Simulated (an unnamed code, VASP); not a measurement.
# SnSe (puckered SnSe, 1 layer): VASP beside the unnamed code, part 2 of 2

One calculation is typed for both programs; each brings its own data sets. How far apart do they land? Of the first pair: The structure shown is the start of the unnamed-code relaxation below; VASP solves that cell, so the two are compared at the walk's first step.

VASP 6.6.1 and the unnamed code.

So far: Set-up; the unnamed code: relaxation, PBE; VASP: single point, PBE, start cell, pair 1.

## (3) VASP: single point, PBE, start cell, pair 1 (continued)

Level of this step: PBE; plane waves and PAW (Sn_d, Se) (VASP).

Numbers of over 12 decimals in the logs are rounded to 6 here.

Parts of OUTCAR (step 3):

```text
ion  position               nearest neighbor table
   1  0.060  0.000  0.444-   3 2.72   3 2.72   4 2.74
   2  0.560  0.500  0.556-   4 2.72   4 2.72   3 2.74
   3  0.440  0.500  0.448-   1 2.72   1 2.72   2 2.74
   4  0.940  0.000  0.552-   2 2.72   2 2.72   1 2.74

  LATTYP: Found a simple orthorhombic cell.
 ALAT       =     4.2900000000
 B/A-ratio  =     1.0256410256
 C/A-ratio  =     5.7793939394

 Subroutine GETGRP returns: Found  4 space group operations
 (whereof  2 operations were pure point group operations)

The static configuration has the point symmetry C_1h.
 The point group associated with its full space group is C_2v.

 Found     25 irreducible k-points:

   k-points           NKPTS =     25   k-points in BZ     NKDIM =     25   number of bands    NBANDS=     26

   dimension x,y,z NGX =    30 NGY =   28 NGZ =  162
   dimension x,y,z NGXF=    60 NGYF=   56 NGZF=  324

   ENCUT  =  400.0 eV  29.40 Ry    5.42 a.u.   7.18  7.00 40.43*2*pi/ulx,y,z

   NELECT =      40.0000    total number of electrons

 k-points in reciprocal lattice and weights: Automatic mesh
   0.00000000  0.00000000  0.00000000       0.016
   0.12500000  0.00000000  0.00000000       0.031
   0.25000000  0.00000000  0.00000000       0.031
   0.37500000  0.00000000  0.00000000       0.031
   0.50000000  0.00000000  0.00000000       0.016
   0.00000000  0.12500000  0.00000000       0.031
   0.12500000  0.12500000  0.00000000       0.062
   0.25000000  0.12500000  0.00000000       0.062
   0.37500000  0.12500000  0.00000000       0.062
[...]
0.37500000  0.50000000  0.00000000       0.031
   0.50000000  0.50000000  0.00000000       0.016

 dipolmoment           0.000000      0.000000      0.000000 electrons x Angstroem

 average (electrostatic) potential at core
       1-109.0110       2-109.0110       3 -60.2432       4 -60.2432

 E-fermi :  -1.7513

 k-point     1 :       0.0000    0.0000    0.0000
  band No.  band energies     occupation
    ...
     16      -5.6070      2.00000
     17      -4.9950      2.00000
     18      -4.4757      2.00000
     19      -3.7349      2.00000
     20      -2.6224      2.00000
     21      -0.6992      0.00000
     22       0.1506      0.00000
     23       0.9223      0.00000
     24       1.6823      0.00000
     25       2.2254      0.00000
    ...

 k-point     2 :       0.1250    0.0000    0.0000
  band No.  band energies     occupation
    ...
     16      -5.5167      2.00000
     17      -4.8355      2.00000
     18      -4.4347      2.00000
     19      -3.4702      2.00000
     20      -2.7306      2.00000
     21      -0.6173      0.00000
     22       0.2986      0.00000
     23       0.5296      0.00000
     24       1.7745      0.00000
     25       1.7834      0.00000
    ...

 k-point     3 :       0.2500    0.0000    0.0000
  band No.  band energies     occupation
    ...
     16      -5.2623      2.00000
     17      -4.4738      2.00000
     18      -4.3536      2.00000
     19      -3.0132      2.00000
     20      -2.8909      2.00000
     21      -0.3560      0.00000
     22      -0.3560      0.00000
     23       0.3765      0.00000
     24       0.9849      0.00000
     25       1.9401      0.00000
    ...

  Total        2.9309810      2.4705755      0.5777519      0.0000000      0.0000000      0.0000000
  in kB       10.0339984      8.4578339      1.9778911      0.0000000      0.0000000      0.0000000
  external PRESSURE =       6.8232411 kB  Pullay stress =       0.0000000 kB

  energy-cutoff  :      400.00
  volume of cell :      468.00
      direct lattice vectors                 reciprocal lattice vectors
     4.400000000  0.000000000  0.000000000     0.227272727  0.000000000  0.000000000
     0.000000000  4.290000000  0.000000000     0.000000000  0.233100233  0.000000000
     0.000000000  0.000000000 24.793600000     0.000000000  0.000000000  0.040332989

 POSITION                                       TOTAL-FORCE (eV/Angst)
 -----------------------------------------------------------------------------------
      0.26400      0.00000     11.00000        -0.760283      0.000000     -0.196358
      2.46400      2.14500     13.79360        -0.760283      0.000000      0.196358
      1.93600      2.14500     11.10000         0.760283      0.000000     -0.025261
      4.13600      0.00000     13.69360         0.760283      0.000000      0.025261
 -----------------------------------------------------------------------------------
    total drift:                               -0.001840      0.000000     -0.000005

  FREE ENERGIE OF THE ION-ELECTRON SYSTEM (eV)
  ---------------------------------------------------
  free  energy   TOTEN  =       -16.0868961463 eV

  energy  without entropy=      -16.0868959001  energy(sigma->0) =      -16.08689602

 vacuum level on the upper side and lower side of the slab         2.246         2.246

 total charge
# of ion       s       p       d       tot
------------------------------------------
    1        1.355   0.779   9.991  12.126
    2        1.355   0.779   9.991  12.126
    3        1.472   2.342   0.025   3.839
    4        1.472   2.342   0.025   3.839
--------------------------------------------------
tot          5.654   6.243  20.032  31.929

[... 3 further parts left out ...]
```

## (4) Comparison

Known differences besides the potentials themselves: the data sets hold 60 valence electrons in the unnamed code (on its default PAW (the set named soft_2) files) and 40 in VASP; the cutoff is 420 eV in the unnamed code and 400 eV in VASP. Total energies have different zeros and are not compared.

Forces (eV/Å; atoms numbered as in POSCAR):

```tsv
atom	unnamed code x, y, z	VASP x, y, z
Sn1	-0.747, 0.000, -0.185	-0.760, 0.000, -0.196
Sn2	-0.747, 0.000, 0.185	-0.760, 0.000, 0.196
Se3	0.747, 0.000, -0.015	0.760, 0.000, -0.025
Se4	0.747, 0.000, 0.015	0.760, 0.000, 0.025
```

The forces differ by 10.0 meV/Å r.m.s., which is 2.2 % of the r.m.s. force of 0.446 eV/Å (both taken over all components). Where the cell holds vacuum, a pressure given here is an average over it and none of the material.

## (5) the unnamed code: relaxation, PBE

This run makes the geometry at which the two programs are then compared.

The structure compared here is the end of the unnamed-code relaxation.

This is the run of step 2 again, met here at its other cell.

## (6) VASP: single point, PBE, cell relaxed in part, pair 2

The same cell, functional, mesh and smearing now go to VASP, with its own data sets.

INCAR

```
SYSTEM = SnSe
PREC = Accurate
ENCUT = 500
EDIFF = 1E-06
NELM = 120
ISMEAR = -1
SIGMA = 0.05
LREAL = .FALSE.
ALGO = Normal
GGA = PE
NBANDS = 26
LORBIT = 11
LWAVE = .FALSE.
LCHARG = .FALSE.
ISIF = 2
LDIPOL = .TRUE.
IDIPOL = 3
DIPOL = 0.5 0.5 0.5
LVHAR = .TRUE.
LASPH = .TRUE.
GGA_COMPAT = .FALSE.
EFERMI = MIDGAP
NELMDL = -8
KPAR = 2
```

POSCAR

```
SnSe
1.0
    4.4213044582      0.0000000000      0.0000000000
    0.0000000000      4.2806312222      0.0000000000
    0.0000000000      0.0000000000     24.7936000000
Sn Se
2 2
Direct
    0.0289007857      0.0000000000      0.4443417469
    0.5289012783      0.5000000000      0.5556580118
    0.4710985154      0.5000000000      0.4462520660
    0.9710994207      0.0000000000      0.5537481753
```

KPOINTS

```
Automatic mesh
0
Gamma
8 8 1
0 0 0
```

The projector-augmented-wave data sets are Sn_d and Se (PBE family, release 64).

Command:

```console
$ mpirun -np 2 vasp_std
```

The program printed:

```text
[... set-up lines as in an earlier step ...]
 entering main loop
       N       E                     dE             d eps       ncg     rms          rms(c)
DAV:   1     0.280281255049E+03    0.28028E+03   -0.16804E+04  1604   0.118E+03
DAV:   2     0.178180050824E+02   -0.26246E+03   -0.25801E+03  1580   0.265E+02
DAV:   3    -0.153896470986E+02   -0.33208E+02   -0.32928E+02  1612   0.110E+02
DAV:   4    -0.167376103957E+02   -0.13480E+01   -0.13411E+01  1518   0.255E+01
[...]
DAV:  23    -0.162660017433E+02   -0.51336E-05   -0.24181E-07  1026   0.124E-03    0.139E-04
DAV:  24    -0.162660029655E+02   -0.12223E-05   -0.45517E-08  1222   0.798E-04    0.747E-05
DAV:  25    -0.162660033082E+02   -0.34269E-06   -0.67761E-09   952   0.334E-04
   1 F= -.16266003E+02 E0= -.16266003E+02  d E =-.128725E-05
```

Hardware: 2 MPI ranks of AMD EPYC 9R45 (Zen 5), shared host.

Parts of OUTCAR (step 6):

```text
  Total        0.0143692      0.0696141      0.0491349      0.0000000      0.0000000      0.0000000
  in kB        0.0490620      0.2376894      0.1677656      0.0000000      0.0000000      0.0000000
  external PRESSURE =       0.1515057 kB  Pullay stress =       0.0000000 kB

 POSITION                                       TOTAL-FORCE (eV/Angst)
 -----------------------------------------------------------------------------------
      0.12778      0.00000     11.01683        -0.010398      0.000000     -0.013594
      2.33843      2.14032     13.77676        -0.010398      0.000000      0.013594
      2.08287      2.14032     11.06420         0.010398      0.000000     -0.013014
      4.29353      0.00000     13.72941         0.010398      0.000000      0.013014
 -----------------------------------------------------------------------------------
    total drift:                               -0.001959      0.000000      0.001168

  FREE ENERGIE OF THE ION-ELECTRON SYSTEM (eV)
  ---------------------------------------------------
  free  energy   TOTEN  =       -16.2660033082 eV

  energy  without entropy=      -16.2660020210  energy(sigma->0) =      -16.26600266

[... 1 part as in an earlier step ...]

[... 2 further parts left out ...]
[key lines of the parts left out:]
E-fermi :  -1.6465
```

## (7) Differences

What differs besides the data sets and the points named for the pairs above, as far as they apply: the data sets hold 60 valence electrons in the unnamed code (on its default PAW (the set named soft_2) files) and 40 in VASP; the cutoff is 420 eV in the unnamed code and 500 eV in VASP; the unnamed code's pressure holds a Pulay correction, VASP's none. Total energies have different zeros and are not compared.

Compared:

```tsv
quantity	unnamed code	VASP	difference
pressure (GPa)	0.01	0.02	-0.01
gap on the k mesh (eV)	1.129	1.124	+0.004
```

The largest component of a force difference here is 13 meV/Å. A gap on the mesh is an upper bound, since the band edges may lie between its points. Where the cell holds vacuum, a pressure given here is an average over it and none of the material.

## (8) Outcome

```json
{
 "r.m.s. force difference (single point, PBE, start cell, pair 1)": "2.2 % of the r.m.s. force",
 "difference in gap on the k mesh (single point, PBE, cell relaxed in part, pair 2)": "0.0045 eV",
 "r.m.s. force difference (single point, PBE, cell relaxed in part, pair 2)": "8.6 meV/Å"
}
```

In words: The r.m.s. force difference is 2.2 % of the r.m.s. force (single point, PBE, start cell, pair 1), within the 3 % picked in this series as the mark of a large difference. The data sets hold unlike numbers of valence electrons (60 in the unnamed code and 40 in VASP), so part of the differences may come from the potentials. Such differences can come from data sets, numerical settings and the points named under the comparisons, not from the functional's error against experiment.

[Lines on the potential files, build, host, timing and source positions are cut from VASP's logs without a mark.]

[Logs are printed without paths, hosts, clocks, repeated set-up lines and the standing remarks that a program may print on its own settings, such as how far it seeks lower states.]

[Hosts, paths, dates, database ids (printed as entryN), source tags and the programs' standing remarks are cut or masked in the printed files.]

[VASP runs that did not converge can be left out without a line of their own.]
